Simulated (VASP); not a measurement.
# NiGe with PBE + D3(BJ) + U: from relaxation to properties, part 7 of 8

Wanted: the relaxed cell of NiGe and its properties. The start is a cell from a database of measured crystal structures.

VASP 6.6.1; PBE with D3(BJ), DFT+U (Ni d 4 eV), spin-polarised from a ferromagnetic start; plane waves and PAW (Ni, Ge_d).

Still holding for the runs below: The k-mesh is coarse for a metal. A U on the itinerant d states of such a compound is hard to justify; it moves the bands at the Fermi level.

So far. Step 5 (Band structure (PBE + D3(BJ) + U)): There is no gap at this level. Step 6 (Density of states (PBE + D3(BJ) + U)): The finer mesh and the other smearing move the Fermi level by -0.02 eV from the 4×6×4 run, a small shift, which tests the Fermi level alone. Of the states within 0.3 eV of the Fermi level, the largest shares in the PAW spheres are Ni d 46 %, Ge p 19 % and Ni p 9 %. The relaxed cell has a, b, c = 5.368, 3.328, 5.729 Å (conventional setting).

### 7. Field gradients at the nuclei (PBE + D3(BJ) + U)

Field gradients probe how far the charge around each nucleus departs from cubic symmetry; LASPH keeps the non-spherical terms inside the spheres.

INCAR reads:

```
SYSTEM = NiGe
PREC = Accurate
ENCUT = 410
EDIFF = 1E-07
NELM = 100
ISMEAR = 0
SIGMA = 0.05
LREAL = .FALSE.
ALGO = Normal
GGA = PE
IVDW = 12
NBANDS = 66
ISPIN = 2
MAGMOM = 1 1 1 1 0 0 0 0
LDAU = .TRUE.
LDAUTYPE = 2
LDAUL = 2 -1
LDAUU = 4 0
LDAUJ = 0 0
LDAUPRINT = 1
LASPH = .TRUE.
LMAXMIX = 4
LORBIT = 11
LWAVE = .FALSE.
LCHARG = .FALSE.
KPAR = 4
LEFG = .TRUE.
```

POSCAR reads:

```
NiGe
1.0
    5.3681246314      0.0000000000      0.0000000000
    0.0000000000      3.3277517421      0.0000000000
    0.0000000000      0.0000000000      5.7288074857
Ni Ge
4 4
Direct
    0.9932185130      0.7500000000      0.1891196758
    0.0067814870      0.2500000000      0.8108803242
    0.5067814870      0.2500000000      0.6891196758
    0.4932185130      0.7500000000      0.3108803242
    0.8100223099      0.7500000000      0.5840358906
    0.1899776901      0.2500000000      0.4159641094
    0.6899776901      0.2500000000      0.0840358906
    0.3100223099      0.7500000000      0.9159641094
```

KPOINTS reads:

```
Automatic mesh
0
Gamma
4 6 4
0 0 0
```

PAW data sets: Ni and Ge_d (PBE family, release 64).

The run is started by

```sh
$ mpirun -np 4 vasp_std
```

Output:

```text
[... set-up lines as in an earlier step ...]
 entering main loop
       N       E                     dE             d eps       ncg     rms          rms(c)
DAV:   1     0.921249545531E+03    0.92125E+03   -0.32988E+04 11526   0.343E+03
DAV:   2     0.158607956572E+03   -0.76264E+03   -0.70882E+03  9504   0.781E+02
DAV:   3    -0.213721031270E+02   -0.17998E+03   -0.17245E+03  9642   0.224E+02
DAV:   4    -0.338203093321E+02   -0.12448E+02   -0.12346E+02 10494   0.691E+01
DAV:   5    -0.340863329388E+02   -0.26602E+00   -0.26588E+00 10436   0.116E+01    0.195E+01
DAV:   6    -0.367118172500E+02   -0.26255E+01   -0.23438E+01 12418   0.532E+01    0.175E+01
DAV:   7    -0.326857885054E+02    0.40260E+01   -0.10340E+01 10778   0.389E+01    0.469E+00
DAV:   8    -0.327175583554E+02   -0.31770E-01   -0.83059E-01 11536   0.577E+00    0.277E+00
DAV:   9    -0.327066332212E+02    0.10925E-01   -0.16940E-01 10456   0.384E+00    0.108E+00
DAV:  10    -0.327078306301E+02   -0.11974E-02   -0.20122E-02 13134   0.144E+00    0.375E-01
DAV:  11    -0.327093571971E+02   -0.15266E-02   -0.78918E-03 10090   0.527E-01    0.159E-01
DAV:  12    -0.327097571459E+02   -0.39995E-03   -0.79066E-04 11270   0.218E-01    0.796E-02
DAV:  13    -0.327098114410E+02   -0.54295E-04   -0.28115E-04 10326   0.114E-01    0.352E-02
DAV:  14    -0.327098145924E+02   -0.31514E-05   -0.21968E-05 11546   0.279E-02    0.118E-02
DAV:  15    -0.327098172036E+02   -0.26112E-05   -0.45921E-06  9704   0.143E-02    0.486E-03
DAV:  16    -0.327098179765E+02   -0.77290E-06   -0.10772E-06  9284   0.651E-03    0.246E-03
DAV:  17    -0.327098179927E+02   -0.16149E-07   -0.52582E-07  7554   0.402E-03
ion   1
     0.0000000    -0.0000000    -0.0000000    -1.3863797    -0.6004178    -0.8223832
     0.0000452    -0.0000000    -0.0000000    -1.3863797    -0.6004178    -0.8223831
     0.0000622    -0.0000000    -0.0000000    -1.3863797    -0.6004178    -0.8223831
     0.0000857    -0.0000000    -0.0000000    -1.3863797    -0.6004178    -0.8223831
     0.0001180    -0.0000000    -0.0000000    -1.3863796    -0.6004178    -0.8223831

     0.0000000    -0.0000000    -0.0000000     1.6966729    -5.9401790    11.0855382
     0.0000452    -0.0000000    -0.0000000     1.6964462    -5.9401037    11.0851548
     0.0000622    -0.0000000    -0.0000000     1.6963143    -5.9400569    11.0849259
     0.0000857    -0.0000000    -0.0000000     1.6960979    -5.9399783    11.0845465
     0.0001180    -0.0000000    -0.0000000     1.6957445    -5.9398470    11.0839209

ion   2
     0.0000000    -0.0000000    -0.0000000    -1.3863797    -0.6004178    -0.8223832
     0.0000452    -0.0000000    -0.0000000    -1.3863797    -0.6004178    -0.8223831
     0.0000622    -0.0000000    -0.0000000    -1.3863797    -0.6004178    -0.8223831
     0.0000857    -0.0000000    -0.0000000    -1.3863797    -0.6004178    -0.8223831
     0.0001180    -0.0000000    -0.0000000    -1.3863796    -0.6004178    -0.8223831

     0.0000000    -0.0000000    -0.0000000     1.6966729    -5.9401790    11.0855382
     0.0000452    -0.0000000    -0.0000000     1.6964462    -5.9401037    11.0851548
     0.0000622    -0.0000000    -0.0000000     1.6963143    -5.9400569    11.0849259
     0.0000857    -0.0000000    -0.0000000     1.6960979    -5.9399783    11.0845465
     0.0001180    -0.0000000    -0.0000000     1.6957445    -5.9398470    11.0839209

ion   3
     0.0000000    -0.0000000    -0.0000000    -1.3863797     0.6004178    -0.8223832
     0.0000452    -0.0000000    -0.0000000    -1.3863797     0.6004178    -0.8223831
     0.0000622    -0.0000000    -0.0000000    -1.3863797     0.6004178    -0.8223831
     0.0000857    -0.0000000    -0.0000000    -1.3863797     0.6004178    -0.8223831
     0.0001180    -0.0000000    -0.0000000    -1.3863796     0.6004178    -0.8223831

     0.0000000     0.0000000    -0.0000000     1.6966729     5.9401790    11.0855382
     0.0000452     0.0000000    -0.0000000     1.6964462     5.9401037    11.0851548
     0.0000622     0.0000000    -0.0000000     1.6963143     5.9400569    11.0849259
     0.0000857     0.0000000    -0.0000000     1.6960979     5.9399783    11.0845465
     0.0001180     0.0000000    -0.0000000     1.6957445     5.9398470    11.0839209

ion   4
     0.0000000    -0.0000000    -0.0000000    -1.3863797     0.6004178    -0.8223832
     0.0000452    -0.0000000    -0.0000000    -1.3863797     0.6004178    -0.8223831
     0.0000622    -0.0000000    -0.0000000    -1.3863797     0.6004178    -0.8223831
     0.0000857    -0.0000000    -0.0000000    -1.3863797     0.6004178    -0.8223831
     0.0001180    -0.0000000    -0.0000000    -1.3863796     0.6004178    -0.8223831

     0.0000000    -0.0000000    -0.0000000     1.6966729     5.9401790    11.0855382
     0.0000452    -0.0000000    -0.0000000     1.6964462     5.9401037    11.0851548
     0.0000622    -0.0000000    -0.0000000     1.6963143     5.9400569    11.0849259
     0.0000857    -0.0000000    -0.0000000     1.6960979     5.9399783    11.0845465
     0.0001180    -0.0000000    -0.0000000     1.6957445     5.9398470    11.0839209

ion   5
     0.0000000    -0.0000000     0.0000000     0.0123506     0.1217933     0.0490412
     0.0000487    -0.0000000     0.0000000     0.0123506     0.1217933     0.0490412
     0.0000636    -0.0000000     0.0000000     0.0123506     0.1217933     0.0490412
     0.0000831    -0.0000000     0.0000000     0.0123506     0.1217933     0.0490412
     0.0001085    -0.0000000     0.0000000     0.0123506     0.1217934     0.0490412

     0.0000000     0.0000000     0.0000000    -3.5881605    47.8122272    11.0894237
     0.0000487     0.0000000     0.0000000    -3.5879855    47.8104743    11.0890148
     0.0000636     0.0000000     0.0000000    -3.5879016    47.8096547    11.0888238
     0.0000831     0.0000000     0.0000000    -3.5877741    47.8084196    11.0885359
     0.0001085     0.0000000     0.0000000    -3.5875815    47.8065682    11.0881044

ion   6
     0.0000000    -0.0000000     0.0000000     0.0123506     0.1217933     0.0490412
     0.0000487    -0.0000000     0.0000000     0.0123506     0.1217933     0.0490412
     0.0000636    -0.0000000     0.0000000     0.0123506     0.1217933     0.0490412
     0.0000831    -0.0000000     0.0000000     0.0123506     0.1217933     0.0490412
     0.0001085    -0.0000000     0.0000000     0.0123506     0.1217934     0.0490412

     0.0000000     0.0000000     0.0000000    -3.5881605    47.8122272    11.0894237
     0.0000487     0.0000000     0.0000000    -3.5879855    47.8104743    11.0890148
     0.0000636     0.0000000     0.0000000    -3.5879016    47.8096547    11.0888238
     0.0000831     0.0000000     0.0000000    -3.5877741    47.8084196    11.0885359
     0.0001085     0.0000000     0.0000000    -3.5875815    47.8065682    11.0881044

ion   7
     0.0000000    -0.0000000     0.0000000     0.0123506    -0.1217933     0.0490412
     0.0000487    -0.0000000     0.0000000     0.0123506    -0.1217933     0.0490412
     0.0000636    -0.0000000     0.0000000     0.0123506    -0.1217933     0.0490412
     0.0000831    -0.0000000     0.0000000     0.0123506    -0.1217933     0.0490412
     0.0001085    -0.0000000     0.0000000     0.0123506    -0.1217934     0.0490412

     0.0000000     0.0000000     0.0000000    -3.5881605   -47.8122272    11.0894237
     0.0000487     0.0000000     0.0000000    -3.5879855   -47.8104743    11.0890148
     0.0000636     0.0000000     0.0000000    -3.5879016   -47.8096547    11.0888238
     0.0000831     0.0000000     0.0000000    -3.5877741   -47.8084196    11.0885359
     0.0001085     0.0000000     0.0000000    -3.5875815   -47.8065682    11.0881044

ion   8
     0.0000000    -0.0000000     0.0000000     0.0123506    -0.1217933     0.0490412
     0.0000487    -0.0000000     0.0000000     0.0123506    -0.1217933     0.0490412
     0.0000636    -0.0000000     0.0000000     0.0123506    -0.1217933     0.0490412
     0.0000831    -0.0000000     0.0000000     0.0123506    -0.1217933     0.0490412
     0.0001085    -0.0000000     0.0000000     0.0123506    -0.1217934     0.0490412

     0.0000000     0.0000000     0.0000000    -3.5881605   -47.8122272    11.0894237
     0.0000487     0.0000000     0.0000000    -3.5879855   -47.8104743    11.0890148
     0.0000636     0.0000000     0.0000000    -3.5879016   -47.8096547    11.0888238
     0.0000831     0.0000000     0.0000000    -3.5877741   -47.8084196    11.0885359
     0.0001085     0.0000000     0.0000000    -3.5875815   -47.8065682    11.0881044

   1 F= -.36385570E+02 E0= -.36385559E+02  d E =-.222269E-04  mag=     0.0000
```

Elapsed: 3.3 min, on 4 MPI ranks of AMD EPYC 7571, shared host; peak memory 1.4 GiB; 13 min of CPU time.

From OUTCAR (step 7):

```text
   NELECT =      96.0000    total number of electrons

atom =   1  type =  1  l = 2

 onsite density matrix

spin component  1

  0.8576 -0.0380  0.0000 -0.0000  0.0000
 -0.0380  0.8437 -0.0000 -0.0000  0.0000
  0.0000 -0.0000  0.8892  0.0234  0.0101
 -0.0000 -0.0000  0.0234  0.8671  0.0190
  0.0000  0.0000  0.0101  0.0190  0.8994

spin component  2

 occupancies and eigenvectors

  o =  0.8121  v =  0.0000  0.0000  0.0000  0.0000  0.0000  0.6402  0.7682 -0.0000  0.0000 -0.0000      0.0000  0.0000  0.0000  0.0000  0.0000  0.0000  0.0000  0.0000  0.0000  0.0000
  o =  0.8121  v =  0.6402  0.7682 -0.0000  0.0000 -0.0000  0.0000  0.0000  0.0000  0.0000  0.0000      0.0000  0.0000  0.0000  0.0000  0.0000  0.0000  0.0000  0.0000  0.0000  0.0000
  o =  0.8496  v =  0.0000 -0.0000 -0.4497  0.8612 -0.2369  0.0000  0.0000  0.0000  0.0000  0.0000      0.0000  0.0000  0.0000  0.0000  0.0000  0.0000  0.0000  0.0000  0.0000  0.0000
  o =  0.8496  v =  0.0000  0.0000  0.0000  0.0000  0.0000  0.0000 -0.0000 -0.4498  0.8612 -0.2369      0.0000  0.0000  0.0000  0.0000  0.0000  0.0000  0.0000  0.0000  0.0000  0.0000
  o =  0.8848  v =  0.0000  0.0000  0.0000  0.0000  0.0000  0.0000  0.0000 -0.6946 -0.1705  0.6989      0.0000  0.0000  0.0000  0.0000  0.0000  0.0000  0.0000  0.0000  0.0000  0.0000
  o =  0.8848  v =  0.0000  0.0000 -0.6946 -0.1705  0.6989  0.0000  0.0000  0.0000  0.0000  0.0000      0.0000  0.0000  0.0000  0.0000  0.0000  0.0000  0.0000  0.0000  0.0000  0.0000
  o =  0.8893  v = -0.7682  0.6402 -0.0000  0.0000 -0.0000  0.0000  0.0000  0.0000  0.0000  0.0000      0.0000  0.0000  0.0000  0.0000  0.0000  0.0000  0.0000  0.0000  0.0000  0.0000
  o =  0.8893  v =  0.0000  0.0000  0.0000  0.0000  0.0000 -0.7682  0.6402 -0.0000  0.0000 -0.0000      0.0000  0.0000  0.0000  0.0000  0.0000  0.0000  0.0000  0.0000  0.0000  0.0000
  o =  0.9213  v =  0.0000  0.0000  0.0000  0.0000  0.0000  0.0000  0.0000  0.5615  0.4789  0.6748      0.0000  0.0000  0.0000  0.0000  0.0000  0.0000  0.0000  0.0000  0.0000  0.0000
  o =  0.9213  v =  0.0000  0.0000  0.5615  0.4789  0.6748  0.0000  0.0000  0.0000  0.0000  0.0000      0.0000  0.0000  0.0000  0.0000  0.0000  0.0000  0.0000  0.0000  0.0000  0.0000

atom =   2  type =  1  l = 2

 onsite density matrix

spin component  1

spin component  2

 occupancies and eigenvectors

  o =  0.8121  v =  0.0000  0.0000  0.0000  0.0000  0.0000  0.6402  0.7682  0.0000  0.0000 -0.0000      0.0000  0.0000  0.0000  0.0000  0.0000  0.0000  0.0000  0.0000  0.0000  0.0000
  o =  0.8121  v =  0.6402  0.7682  0.0000  0.0000 -0.0000  0.0000  0.0000  0.0000  0.0000  0.0000      0.0000  0.0000  0.0000  0.0000  0.0000  0.0000  0.0000  0.0000  0.0000  0.0000
  o =  0.8496  v =  0.0000  0.0000 -0.4497  0.8612 -0.2369  0.0000  0.0000  0.0000  0.0000  0.0000      0.0000  0.0000  0.0000  0.0000  0.0000  0.0000  0.0000  0.0000  0.0000  0.0000
  o =  0.8496  v =  0.0000  0.0000  0.0000  0.0000  0.0000  0.0000  0.0000 -0.4498  0.8612 -0.2369      0.0000  0.0000  0.0000  0.0000  0.0000  0.0000  0.0000  0.0000  0.0000  0.0000
  o =  0.8848  v =  0.0000  0.0000  0.0000  0.0000  0.0000  0.0000 -0.0000  0.6946  0.1705 -0.6989      0.0000  0.0000  0.0000  0.0000  0.0000  0.0000  0.0000  0.0000  0.0000  0.0000
  o =  0.8848  v =  0.0000 -0.0000  0.6946  0.1705 -0.6989  0.0000  0.0000  0.0000  0.0000  0.0000      0.0000  0.0000  0.0000  0.0000  0.0000  0.0000  0.0000  0.0000  0.0000  0.0000
  o =  0.8893  v = -0.7682  0.6402  0.0000  0.0000 -0.0000  0.0000  0.0000  0.0000  0.0000  0.0000      0.0000  0.0000  0.0000  0.0000  0.0000  0.0000  0.0000  0.0000  0.0000  0.0000
  o =  0.8893  v =  0.0000  0.0000  0.0000  0.0000  0.0000 -0.7682  0.6402  0.0000  0.0000 -0.0000      0.0000  0.0000  0.0000  0.0000  0.0000  0.0000  0.0000  0.0000  0.0000  0.0000
  o =  0.9213  v =  0.0000  0.0000  0.0000  0.0000  0.0000  0.0000  0.0000  0.5615  0.4789  0.6748      0.0000  0.0000  0.0000  0.0000  0.0000  0.0000  0.0000  0.0000  0.0000  0.0000
[...]
o =  0.8496  v =  0.0000 -0.0000  0.4497  0.8612  0.2369  0.0000  0.0000  0.0000  0.0000  0.0000      0.0000  0.0000  0.0000  0.0000  0.0000  0.0000  0.0000  0.0000  0.0000  0.0000
  o =  0.8496  v =  0.0000  0.0000  0.0000  0.0000  0.0000  0.0000 -0.0000  0.4498  0.8612  0.2369      0.0000  0.0000  0.0000  0.0000  0.0000  0.0000  0.0000  0.0000  0.0000  0.0000
  o =  0.8848  v =  0.0000  0.0000  0.0000  0.0000  0.0000  0.0000 -0.0000 -0.6946  0.1705  0.6989      0.0000  0.0000  0.0000  0.0000  0.0000  0.0000  0.0000  0.0000  0.0000  0.0000
  o =  0.8848  v =  0.0000 -0.0000 -0.6946  0.1705  0.6989  0.0000  0.0000  0.0000  0.0000  0.0000      0.0000  0.0000  0.0000  0.0000  0.0000  0.0000  0.0000  0.0000  0.0000  0.0000
  o =  0.8893  v = -0.7682 -0.6402 -0.0000 -0.0000 -0.0000  0.0000  0.0000  0.0000  0.0000  0.0000      0.0000  0.0000  0.0000  0.0000  0.0000  0.0000  0.0000  0.0000  0.0000  0.0000
  o =  0.8893  v =  0.0000  0.0000  0.0000  0.0000  0.0000 -0.7682 -0.6402 -0.0000 -0.0000 -0.0000      0.0000  0.0000  0.0000  0.0000  0.0000  0.0000  0.0000  0.0000  0.0000  0.0000
  o =  0.9213  v =  0.0000  0.0000  0.0000  0.0000  0.0000  0.0000  0.0000 -0.5615  0.4789 -0.6748      0.0000  0.0000  0.0000  0.0000  0.0000  0.0000  0.0000  0.0000  0.0000  0.0000
  o =  0.9213  v =  0.0000  0.0000 -0.5615  0.4789 -0.6748  0.0000  0.0000  0.0000  0.0000  0.0000      0.0000  0.0000  0.0000  0.0000  0.0000  0.0000  0.0000  0.0000  0.0000  0.0000

 E-fermi :   9.3252

 spin component 1
 k-point     1 :       0.0000    0.0000    0.0000
  band No.  band energies     occupation
    ...
     44       7.1306      1.00000
     45       7.2483      1.00000
     46       7.8284      1.00000
     47       8.0087      1.00000
     48       9.0440      1.00000
     49       9.8182      0.00000
     50       9.9777      0.00000
     51      13.7881      0.00000
     52      14.0453      0.00000
     53      14.1612      0.00000
    ...

 k-point     2 :       0.2500    0.0000    0.0000
  band No.  band energies     occupation
    ...
     43       7.0705      1.00000
     44       7.1491      1.00000
     45       7.1939      1.00000
     46       7.4853      1.00000
     47       8.2447      1.00000
     48       9.7579      0.00000
     49      10.6734      0.00000
     50      11.4687      0.00000
     51      12.9224      0.00000
     52      13.0496      0.00000
    ...

 Edisp (eV)   -3.67575

  Total       0.06289     0.01450     0.06128    -0.00000     0.00000     0.00000
  in kB       0.98463     0.22697     0.95933    -0.00000     0.00000     0.00000
  external pressure =        0.72 kB  Pullay stress =        0.00 kB

 POSITION                                       TOTAL-FORCE (eV/Angst)
 -----------------------------------------------------------------------------------
      5.33172      2.49581      1.08343        -0.000618      0.000000     -0.002845
      0.03640      0.83194      4.64538         0.000618      0.000000      0.002845
      2.72047      0.83194      3.94783         0.000618      0.000000     -0.002845
      2.64766      2.49581      1.78097        -0.000618      0.000000      0.002845
      4.34830      2.49581      3.34583         0.001427     -0.000000     -0.005230
      1.01982      0.83194      2.38298        -0.001427      0.000000      0.005230
      3.70389      0.83194      0.48143        -0.001427     -0.000000     -0.005230
      1.66424      2.49581      5.24738         0.001427      0.000000      0.005230
 -----------------------------------------------------------------------------------
    total drift:                                0.000000     -0.000000      0.000000

  FREE ENERGIE OF THE ION-ELECTRON SYSTEM (eV)
  ---------------------------------------------------
  free  energy   TOTEN  =       -36.3855696424 eV

  energy  without entropy=      -36.3855474155  energy(sigma->0) =      -36.38555853

 Electric field gradients after diagonalization (V/A^2)
 (convention: |V_zz| > |V_xx| > |V_yy|)
----------------------------------------------------------------------
 ion       V_xx      V_yy      V_zz     asymmetry (V_yy - V_xx)/ V_zz
----------------------------------------------------------------------
   1      12.975     1.228   -14.203       0.827
   2      12.975     1.228   -14.203       0.827
   3      12.975     1.228   -14.203       0.827
   4      12.975     1.228   -14.203       0.827
   5      47.503     9.779   -57.282       0.659
   6      47.503     9.779   -57.282       0.659
   7      47.503     9.779   -57.282       0.659
   8      47.503     9.779   -57.282       0.659
----------------------------------------------------------------------

[... 12 parts as in an earlier step ...]

[... 12 further parts left out ...]
```

Numbers from this step:

```
bands                : 66
irreducible k-points : 36
free energy (TOTEN)  : -36.39 eV
Fermi energy         : 9.325 eV
pressure             : 0.07236 GPa
```

Electric field gradients, by row:

| atom | Vxx (V/Å²) | Vyy (V/Å²) | Vzz (V/Å²) | asymmetry |
| --- | --- | --- | --- | --- |
| Ni1 | 12.97 | 1.228 | -14.2 | 0.827 |
| Ni2 | 12.97 | 1.228 | -14.2 | 0.827 |
| Ni3 | 12.97 | 1.228 | -14.2 | 0.827 |
| Ni4 | 12.97 | 1.228 | -14.2 | 0.827 |
| Ge5 | 47.5 | 9.779 | -57.28 | 0.659 |
| Ge6 | 47.5 | 9.779 | -57.28 | 0.659 |
| Ge7 | 47.5 | 9.779 | -57.28 | 0.659 |
| Ge8 | 47.5 | 9.779 | -57.28 | 0.659 |

The largest gradient, -57.28 V/Å², sits on Ge5 and like sites; times the quadrupole moment of a nucleus that has one, it gives the coupling that NMR and NQR see.

[end of part 7 of 8]

[Lines on the potential files, build, host, timing and source positions are cut from VASP's logs without a mark.]

[Logs are printed without paths, hosts, clocks, repeated set-up lines and the standing remarks that a program may print on its own settings, such as how far it seeks lower states.]

[Hosts, paths, dates, database ids (printed as entryN), source tags and the programs' standing remarks are cut or masked in the printed files.]

[A measured line is paired with the nearest computed mode of its activity, which favours agreement.]

[In band tables of VASP the shares of atoms and orbitals are scaled to a sum of 1 inside the atoms' spheres.]
